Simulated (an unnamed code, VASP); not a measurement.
## Cross-check of Ge3H2 (Ge wire along [110], 24 atoms a period, H-terminated) between VASP and the unnamed code

Aim: how closely do two programs agree when they are given the same cell, functional and k mesh? The structure shown is the start of the unnamed-code relaxation below; VASP solves that cell, so the two are compared at the walk's first step.

Main program and level: unnamed code; plane waves, with VASP 6.6.1 beside it; PBE.

### 1. Set-up

The cell holds 40 atoms: 16 H and 24 Ge. Cell: a = 21.561 Å, b = 19.530 Å, c = 3.857 Å, α = 90.0°, β = 90.0°, γ = 90.0°. Vacuum lies along a and b. The structure's axis is c.

### 2. The unnamed code: relaxation, PBE

The unnamed code runs on its PAW soft_1 files.

The two programs are compared at the cell with which this relaxation starts, whose forces are those of its first step.

Contents of input.yaml:

```yaml
crystal:
  lattice:
    - [21.561, 0.0, 0.0]
    - [0.0, 19.53, 0.0]
    - [0.0, 0.0, 3.8567968654]
  atoms:
    - { symbol: H, position: [0.160826092, 0.384056948, 0.0] }
    - { symbol: Ge, position: [0.203460657, 0.447969983, 0.0] }
    - { symbol: Ge, position: [0.400497559, 0.344451985, 0.0] }
    - { symbol: Ge, position: [0.39930148, 0.75798958, 0.0] }
    - { symbol: Ge, position: [0.467892766, 0.242162123, 0.0] }
    - { symbol: Ge, position: [0.466953311, 0.448096342, 0.0] }
    - { symbol: Ge, position: [0.664534372, 0.346380511, 0.0] }
    - { symbol: Ge, position: [0.664732655, 0.758359621, 0.0] }
    - { symbol: H, position: [0.706107195, 0.281059351, 0.0] }
    - { symbol: Ge, position: [0.732369691, 0.448261446, 0.0] }
    - { symbol: H, position: [0.226096178, 0.655926911, 0.202081453] }
    - { symbol: H, position: [0.773919259, 0.655926911, 0.297918547] }
    - { symbol: Ge, position: [0.2695288, 0.655928044, 0.5] }
    - { symbol: Ge, position: [0.267645746, 0.448261446, 0.5] }
    - { symbol: H, position: [0.293908242, 0.281059351, 0.5] }
    - { symbol: H, position: [0.293486324, 0.823352039, 0.5] }
    - { symbol: Ge, position: [0.335481065, 0.346380511, 0.5] }
    - { symbol: Ge, position: [0.334229569, 0.551717931, 0.5] }
    - { symbol: Ge, position: [0.335282782, 0.758359621, 0.5] }
    - { symbol: Ge, position: [0.532122671, 0.242162123, 0.5] }
    - { symbol: Ge, position: [0.533025643, 0.655718936, 0.5] }
    - { symbol: Ge, position: [0.533062126, 0.448096342, 0.5] }
    - { symbol: H, position: [0.55912352, 0.823077656, 0.5] }
    - { symbol: H, position: [0.574108603, 0.177254581, 0.5] }
    - { symbol: Ge, position: [0.599517878, 0.344451985, 0.5] }
    - { symbol: Ge, position: [0.599677196, 0.551862104, 0.5] }
    - { symbol: Ge, position: [0.600713957, 0.75798958, 0.5] }
    - { symbol: Ge, position: [0.79655478, 0.447969983, 0.5] }
    - { symbol: H, position: [0.839189345, 0.384056948, 0.5] }
    - { symbol: H, position: [0.839383835, 0.511717222, 0.5] }
    - { symbol: H, position: [0.773919259, 0.655926911, 0.702081453] }
    - { symbol: H, position: [0.226096178, 0.655926911, 0.797918547] }
    - { symbol: H, position: [0.160631602, 0.511717222, 0.0] }
    - { symbol: Ge, position: [0.400338241, 0.551862104, 0.0] }
    - { symbol: H, position: [0.425906834, 0.177254581, 0.0] }
    - { symbol: H, position: [0.440891917, 0.823077656, 0.0] }
    - { symbol: Ge, position: [0.466989794, 0.655718936, 0.0] }
    - { symbol: Ge, position: [0.665785868, 0.551717931, 0.0] }
    - { symbol: H, position: [0.706529113, 0.823352039, 0.0] }
    - { symbol: Ge, position: [0.730486637, 0.655928044, 0.0] }
kpoints:
  mp_grid: { grid: [1, 1, 16] }
  band_path: { path: ["Γ", Z], npoints: 90 }
scf:
  occupations: { method: fermi_dirac, width: 0.05 }
hamiltonian:
  xc: pbe
  pseudopotentials: { kind: paw, paw: { folder: soft_1 } }
relax:
  max_steps: 40
  f_tol: 0.02
output:
  stress: true
```

Launch:

```
dft run input.yaml --threads 4 --pin off --max-ram 16384MiB --backend cpu --events-out ev --progress --plain --runs-dir out
```

Numbers of over 12 decimals in the logs are rounded to 6 here.

The program printed:

```text
Warning: output.stress: scf.convergence.dr2_threshold = 1e-7 eV (the SCF's general default) is looser than the 4e-9 eV advised for a printed stress (1e-10 eV for each atom of the cell: 40). What an SCF threshold leaves in a stress goes as its square root, and in the free energy as the threshold itself, and one threshold admits the most on a small cell: [figures from the program's tests cut] Every solve of this run an [...]
Engine: dft, aarch64-unknown-linux-gnu
Pseudopotentials: kind: paw
Pseudopotential: H, paw, valence charge 1, recommended cutoff 420 eV (normal), soft_1/H.paw
Pseudopotential: Ge, paw, valence charge 14, recommended cutoff 420 eV (normal), soft_1/Ge.paw
Functional definition: PBE
  parameter kappa = 0.804
  parameter beta = 0.066725
  exchange = pbe_x(kappa = kappa, mu = beta*pi^2/3)
  correlation = pbe_c(beta = beta)
Crystal: 40 atoms, lattice volume = 1624.044 Å³
Basis set: ecut = 420 eV, 31829 PW (Γ), exchange–correlation on 300×270×54 points (8 copies of the dense FFT grid, shifted against one another)
Bands: 216, of which v1, the nominal top of the filled ones, is band 176 counted from 1 (175 counted from 0)
Symmetry: 4 space group operations
Space group: Pma2 (ITA 28), of the structure as read, at distance tolerance 1.2e-4 Å
k-points: 9 of 16
Non-local potential: H, projectors of the file, l = 0: 2, l = 1: 1
Non-local potential: Ge, projectors of the file, l = 0: 2, l = 1: 2, l = 2: 3, l = 3: 1
PAW form: soft (Blöchl's): semilocal exchange-correlation on the pseudo side does not see the compensation charge
PAW one-centre angular grid: H, 110 points (default); XC on 64 Gauss nodes
PAW one-centre angular grid: Ge, 590 points (default); XC on 64 Gauss nodes
Initial density: superposition of atomic densities (neutral atoms: chi_scale 0, normalization atom)
Initial wavefunctions: pseudopotential atomic-orbital guess
Functional: x = pbe(κ = 0.804, μ = 0.219515), c = pbe(β = 0.066725)
SCF iter   1: F=—  HF=-103332.941813 eV  |F-HF|=—  |Δ(HF+E_count)|=         —  Δρ=3.52e-2  dr2=1.69e1  ethr=3.10e-3  ⟨swp⟩=6.2  Hψ=7527  notcnv=0  defer=103
preconditioner: auto → Resta (q_TF=auto, 2.115 Å⁻¹)  ε∞=1.6  [insulator: Δε(μ)=1.566 eV  Ē_g=22.076 eV  σ=0.050 eV  W_gap=1.00  n_scr=276 (ndim 8)  ℏωp=17.3 eV  f_vac=0.547  D(μ)=0.00/eV (n_scr^D=0)  ε∞_Penn≈1.6  vacuum switching on, ρ_ref=3.5e-2 e/Å³]
SCF iter   2: F=—  HF=-103329.415110 eV  |F-HF|=—  |Δ(HF+E_count)|=    3.53e0  Δρ=1.59e-2  dr2=4.01e0  ethr=3.10e-3  ⟨swp⟩=3.0  Hψ=2713  notcnv=0  defer=259
SCF iter   3: F=—  HF=-103329.643032 eV  |F-HF|=—  |Δ(HF+E_count)|=   2.28e-1  Δρ=5.97e-3  dr2=7.51e0  ethr=1.14e-3  ⟨swp⟩=3.8  Hψ=3914  notcnv=0  defer=264
SCF iter   4: F=—  HF=-103328.554165 eV  |F-HF|=—  |Δ(HF+E_count)|=    1.09e0  Δρ=1.86e-3  dr2=8.48e-2  ethr=1.14e-3  ⟨swp⟩=3.1  Hψ=2500  notcnv=0  defer=246
SCF iter   5: F=—  HF=-103328.556237 eV  |F-HF|=—  |Δ(HF+E_count)|=   2.07e-3  Δρ=8.45e-4  dr2=7.47e-3  ethr=2.41e-5  ⟨swp⟩=2.2  Hψ=2586  notcnv=0  defer=257
SCF iter   6: F=—  HF=-103328.559102 eV  |F-HF|=—  |Δ(HF+E_count)|=   2.87e-3  Δρ=2.37e-4  dr2=3.06e-3  ethr=2.12e-6  ⟨swp⟩=2.0  Hψ=2186  notcnv=0  defer=257
SCF iter   7: F=—  HF=-103328.559080 eV  |F-HF|=—  |Δ(HF+E_count)|=   2.18e-5  Δρ=9.64e-5  dr2=7.11e-4  ethr=8.68e-7  ⟨swp⟩=2.0  Hψ=2026  notcnv=0  defer=257
SCF iter   8: F=—  HF=-103328.559035 eV  |F-HF|=—  |Δ(HF+E_count)|=   4.52e-5  Δρ=4.25e-5  dr2=2.40e-5  ethr=2.02e-7  ⟨swp⟩=2.0  Hψ=2060  notcnv=0  defer=258
SCF iter   9: F=-103328.559061 eV  HF=-103328.559057 eV  |F-HF|=3.82e-6  |Δ(HF+E_count)|=   2.26e-5  Δρ=1.79e-5  dr2=4.20e-6  ethr=2.84e-9  ⟨swp⟩=4.4  Hψ=5595  notcnv=0
SCF 1 converged in 9 iterations: F = -103328.559061 eV  dr2 = 4.20e-6
  greatest PAW one-centre occupation: 0.998 electrons in one spin orbital (limit 2), on the Ge atom at site 39 (counted from 0), in its partial waves of l = 2
[...]
k-point 2: bands = [... 172 lower, -1.1855, -0.9976, -0.8610, -0.7730, 1.9660, 2.0035, 2.0885, 2.1140, ... 36 higher]
  k-point 8: bands = [... 172 lower, -1.8230, -1.8230, -1.7122, -1.7122, 1.4334, 1.4334, 1.6725, 1.6725, ... 36 higher]
--- Relaxed structure (4 steps of the walk, 4 accepted, 0 SCFs on fresh bases) ---
  F+E_penalty+E_count = -103328.89095556 eV   max|allowed force component| = 1.009e-2 eV/Å
  atoms:
    - { symbol: H, position: [0.154704, 0.383335, 1.9075166315099955e-18] }
    - { symbol: Ge, position: [0.196643, 0.447625, 2.123385447852949e-18] }
    - { symbol: Ge, position: [0.399653, 0.344177, 2.6987159044383046e-19] }
    - { symbol: Ge, position: [0.398490, 0.758460, 2.5936927951862853e-19] }
    - { symbol: Ge, position: [0.466116, 0.241671, 5.5906990069206805e-19] }
    - { symbol: Ge, position: [0.465235, 0.448022, 5.407802160158138e-19] }
    - { symbol: Ge, position: [0.668869, 0.346012, -1.3374571605459246e-18] }
    - { symbol: Ge, position: [0.669106, 0.758687, -1.3495770114345715e-18] }
    - { symbol: H, position: [0.710260, 0.280702, -1.2809537155294048e-18] }
    - { symbol: Ge, position: [0.735641, 0.448167, -1.0075139516557689e-18] }
    - { symbol: H, position: [0.220986, 0.656343, 0.192065] }
    - { symbol: H, position: [0.779029, 0.656343, 0.307935] }
    - { symbol: Ge, position: [0.265762, 0.656183, 0.500000] }
    - { symbol: Ge, position: [0.264374, 0.448167, 0.500000] }
    - { symbol: H, position: [0.289756, 0.280702, 0.500000] }
    - { symbol: H, position: [0.289530, 0.823861, 0.500000] }
    - { symbol: Ge, position: [0.331147, 0.346012, 0.500000] }
    - { symbol: Ge, position: [0.329840, 0.551919, 0.500000] }
    - { symbol: Ge, position: [0.330909, 0.758687, 0.500000] }
    - { symbol: Ge, position: [0.533900, 0.241671, 0.500000] }
    - { symbol: Ge, position: [0.534763, 0.655926, 0.500000] }
    - { symbol: Ge, position: [0.534780, 0.448022, 0.500000] }
    - { symbol: H, position: [0.560253, 0.823630, 0.500000] }
    - { symbol: H, position: [0.575672, 0.176762, 0.500000] }
    - { symbol: Ge, position: [0.600363, 0.344177, 0.500000] }
    - { symbol: Ge, position: [0.600652, 0.551939, 0.500000] }
    - { symbol: Ge, position: [0.601525, 0.758460, 0.500000] }
    - { symbol: Ge, position: [0.803372, 0.447625, 0.500000] }
    - { symbol: H, position: [0.845311, 0.383335, 0.500000] }
    - { symbol: H, position: [0.845831, 0.511507, 0.500000] }
    - { symbol: H, position: [0.779029, 0.656343, 0.692065] }
    - { symbol: H, position: [0.220986, 0.656343, 0.807935] }
    - { symbol: H, position: [0.154184, 0.511507, 2.008380948870843e-18] }
    - { symbol: Ge, position: [0.399364, 0.551939, 3.1002615017638726e-19] }
    - { symbol: H, position: [0.424344, 0.176762, 4.927354417228856e-19] }
    - { symbol: H, position: [0.439763, 0.823630, 3.5806604342127117e-19] }
    - { symbol: Ge, position: [0.465253, 0.655926, 5.466545856081752e-19] }
    - { symbol: Ge, position: [0.670175, 0.551919, -1.3545077738389038e-18] }
    - { symbol: H, position: [0.710486, 0.823861, -1.2201699387444238e-18] }
    - { symbol: Ge, position: [0.734253, 0.656183, -1.16125494563274e-18] }
```

Elapsed: 22 min, on 4 threads of Arm Neoverse V1, shared host; peak memory 10 GiB.

In the SCF lines HF is the Harris–Foulkes energy and dr2 the Hartree energy of the density residual, in eV; the loop may stop once dr2 is under the threshold and the program's other checks hold. Hψ counts applications of the Hamiltonian.

### 3. VASP: single point, PBE, start cell

The same cell, functional, mesh and smearing now go to VASP, with its own data sets.

Lines of VASP's logs that name or quote its potential files are left out.

Contents of INCAR:

```
SYSTEM = Ge3H2
PREC = Accurate
ENCUT = 410
EDIFF = 1E-06
NELM = 120
ISMEAR = -1
SIGMA = 0.05
LREAL = Auto
ALGO = Normal
GGA = PE
NBANDS = 204
LORBIT = 11
LWAVE = .FALSE.
LCHARG = .FALSE.
ISIF = 2
LASPH = .TRUE.
GGA_COMPAT = .FALSE.
EFERMI = MIDGAP
KPAR = 4
```

Contents of POSCAR:

```
Ge3H2
1.0
   21.5610000000      0.0000000000      0.0000000000
    0.0000000000     19.5300000000      0.0000000000
    0.0000000000      0.0000000000      3.8567968654
H Ge
16 24
Direct
    0.1608260749      0.3840569380      0.9999999439
    0.7061071611      0.2810593446      0.9999999439
    0.2260961690      0.6559269329      0.2020814233
    0.7739192292      0.6559269329      0.2979184645
    0.2939082371      0.2810593446      0.4999999439
    0.2934863179      0.8233520225      0.4999999439
    0.5591234868      0.8230776754      0.4999999439
    0.5741085988      0.1772545827      0.4999999439
    0.8391893233      0.3840569380      0.4999999439
    0.8393838180      0.5117172043      0.4999999439
    0.7739192292      0.6559269329      0.7020814233
    0.2260961690      0.6559269329      0.7979184645
    0.1606315802      0.5117172043      0.9999999439
    0.4259067993      0.1772545827      0.9999999439
    0.4408919114      0.8230776754      0.9999999439
    0.7065290803      0.8233520225      0.9999999439
    0.2034606233      0.4479699949      0.9999999439
    0.4004975418      0.3444519713      0.9999999439
    0.3993014470      0.7579895545      0.9999999439
    0.4678927462      0.2421621096      0.9999999439
    0.4669532953      0.4480963646      0.9999999439
    0.6645343676      0.3463804916      0.9999999439
    0.6647326423      0.7583596006      0.9999999439
    0.7323696721      0.4482614439      0.9999999439
    0.2695287788      0.6559280594      0.4999999439
    0.2676457261      0.4482614439      0.4999999439
    0.3354810306      0.3463804916      0.4999999439
    0.3342295580      0.5517179211      0.4999999439
    0.3352827559      0.7583596006      0.4999999439
    0.5321226520      0.2421621096      0.4999999439
    0.5330256250      0.6557189452      0.4999999439
    0.5330621029      0.4480963646      0.4999999439
    0.5995178564      0.3444519713      0.4999999439
    0.5996771718      0.5518621096      0.4999999439
    0.6007139511      0.7579895545      0.4999999439
    0.7965547748      0.4479699949      0.4999999439
    0.4003382264      0.5518621096      0.9999999439
    0.4669897732      0.6557189452      0.9999999439
    0.6657858402      0.5517179211      0.9999999439
    0.7304866194      0.6559280594      0.9999999439
```

Contents of KPOINTS:

```
Automatic mesh
0
Gamma
1 1 16
0 0 0
```

The projector-augmented-wave data sets are H and Ge_d (PBE family, release 64).

Launch:

```
mpirun -np 4 vasp_std
```

The program printed:

```text
[banner, memory and clock lines left out]
running    4 mpi-ranks, on    1 nodes
[...]
LDA part: xc-table for (Slater+PW92), standard interpolation
 POSCAR, INCAR and KPOINTS ok, starting setup
[...]
entering main loop
       N       E                     dE             d eps       ncg     rms          rms(c)
DAV:   1     0.417389718560E+04    0.41739E+04   -0.15170E+05  4296   0.268E+03
DAV:   2     0.681759267347E+03   -0.34921E+04   -0.34000E+04  4608   0.668E+02
DAV:   3    -0.863469528713E+02   -0.76811E+03   -0.74380E+03  5052   0.234E+02
DAV:   4    -0.159493920754E+03   -0.73147E+02   -0.72464E+02  4184   0.816E+01
[...]
DAV:  26    -0.157465829812E+03   -0.27656E-05   -0.19279E-07  2380   0.398E-03    0.170E-04
DAV:  27    -0.157465831010E+03   -0.11980E-05   -0.10163E-07  2336   0.191E-03    0.137E-04
DAV:  28    -0.157465831214E+03   -0.20390E-06   -0.52612E-08  2416   0.162E-03
   1 F= -.15746583E+03 E0= -.15746583E+03  d E =-.103587E-06
```

OUTCAR, selected parts (step 3):

```text
  Total        8.6656695     -3.3622444     40.2871846      0.0000000      0.0000000      0.0000000
  in kB        8.5489897     -3.3169731     39.7447338      0.0000000      0.0000000      0.0000000
  external PRESSURE =      14.9922501 kB  Pullay stress =       0.0000000 kB

 POSITION                                       TOTAL-FORCE (eV/Angst)
 -----------------------------------------------------------------------------------
      3.46757      7.50063      3.85680         0.029426      0.035277      0.000000
     15.22438      5.48909      3.85680        -0.014943      0.042868      0.000000
      4.87486     12.81025      0.77939        -0.462369      0.001998     -0.650586
     16.68647     12.81025      1.14901         0.462369      0.001998      0.650586
      6.33696      5.48909      1.92840         0.014943      0.042868      0.000000
      6.32786     16.08006      1.92840         0.018009     -0.038458      0.000000
     12.05526     16.07471      1.92840         0.019519     -0.046112      0.000000
     12.37836      3.46178      1.92840        -0.018002      0.043602      0.000000
     18.09376      7.50063      1.92840        -0.029426      0.035277      0.000000
     18.09795      9.99384      1.92840        -0.024925     -0.033076      0.000000
     16.68647     12.81025      2.70779         0.462369      0.001998     -0.650586
      4.87486     12.81025      3.07741        -0.462369      0.001998      0.650586
      3.46338      9.99384      3.85680         0.024925     -0.033076      0.000000
      9.18298      3.46178      3.85680         0.018002      0.043602      0.000000
[...]
-----------------------------------------------------------------------------------
    total drift:                               -0.000007     -0.004329      0.001367

  FREE ENERGIE OF THE ION-ELECTRON SYSTEM (eV)
  ---------------------------------------------------
  free  energy   TOTEN  =      -157.4658312140 eV

  energy  without entropy=     -157.4658311104  energy(sigma->0) =     -157.46583116

[... 3 further parts left out ...]
[key lines of the parts left out:]
E-fermi :  -0.5067
```

### 4. Comparison

Known differences besides the potentials themselves: the cutoff is 420 eV in the unnamed code and 410 eV in VASP (PREC = Accurate, projectors in real space). Total energies have different zeros and are not compared.

Forces on 7 of the 40 atoms, those with the largest forces and the largest differences (eV/Å; atoms numbered as in POSCAR):

```
atom        unnamed x, y, z           VASP x, y, z
  H3  -0.484, 0.002, -0.677  -0.462, 0.002, -0.651
  H4    0.484, 0.002, 0.677    0.462, 0.002, 0.651
 H11   0.484, 0.002, -0.677   0.462, 0.002, -0.651
 H12   -0.484, 0.002, 0.677   -0.462, 0.002, 0.651
Ge25    0.999, 0.000, 0.000    0.960, 0.003, 0.000
Ge36   0.686, -0.012, 0.000   0.703, -0.013, 0.000
Ge40   -0.999, 0.000, 0.000   -0.960, 0.003, 0.000
```

The forces differ by 11 meV/Å r.m.s., which is 3.3 % of the r.m.s. force of 0.335 eV/Å (both taken over all components).

### 5. Outcome

```json
{"r.m.s. force difference (single point, PBE, start cell)": "3.3 % of the r.m.s. force"}
```

**Reading.** The r.m.s. force difference is 3.3 % of the r.m.s. force (single point, PBE, start cell), beyond the 3 % picked in this series as the mark of a large difference. VASP runs on this material, other cells and data sets included, that failed, so that no pair exists: single point, PBE (timeout). Such differences can come from data sets, numerical settings and the points named under the comparisons, not from the functional's error against experiment.

[Lines on the potential files, build, host, timing and source positions are cut from VASP's logs without a mark.]

[Logs are printed without paths, hosts, clocks, repeated set-up lines and the standing remarks that a program may print on its own settings, such as how far it seeks lower states.]

[Hosts, paths, dates, database ids (printed as entryN), source tags and the programs' standing remarks are cut or masked in the printed files.]

[VASP runs that did not converge can be left out without a line of their own.]
